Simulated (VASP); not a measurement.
Input:

Li₃N is modelled in the hexagonal space group P6/mmm (No. 191), Pearson symbol hP4. Cell: a = b = 3.6326 Å, c = 3.8662 Å, α = β = 90.00°, γ = 120.00°. Li1 on 2c sees 3 N at 2.097 Å (trigonal planar). Li2 on 1b has 2 N at 1.933 Å (linear). N on 1a has 2 Li at 1.933 Å and 6 Li at 2.097 Å. (Neighbours: up to the widest gap in distance over summed covalent radii, below 1.35, at either atom; cation-cation and far metal-metal contacts left out.)

Calculation: PBE GGA, VASP's PBE PAW potentials (set 64) (plane waves; VASP). Settings: 600 eV cut-off, 6×6×6 Γ-centred mesh, Gaussian smearing of 0.050 eV, potentials Li_sv N.

Each relaxation starts from this cell and keeps its symmetry, so the space group can't change; distortions that lower the symmetry and other phases were not tried.

### Question
The cell is relaxed at 5 GPa. What happens?

### Answer
The volume per atom goes from 11.05 to 10.19 Å³ (-7.8 %), and the cell becomes a = 3.5362 Å, b = 3.5362 Å, c = 3.7625 Å, α = 90.00°, β = 90.00°, γ = 120.00°, space group P6/mmm. The gap on the mesh goes from 1.07 to 1.13 eV.

### Question
The cell is relaxed at 15 GPa. What happens?

### Answer
The volume per atom goes from 11.05 to 9.11 Å³ (-17.6 %), and the cell becomes a = b = 3.408 Å, c = 3.621 Å, α = β = 90.00°, γ = 120.00°, space group P6/mmm. The gap on the mesh goes from 1.07 to 1.06 eV.

Failed runs are left out, and for metals the shear rows, which the mesh's noise covers.

The compound is Li3N in the alpha structure.
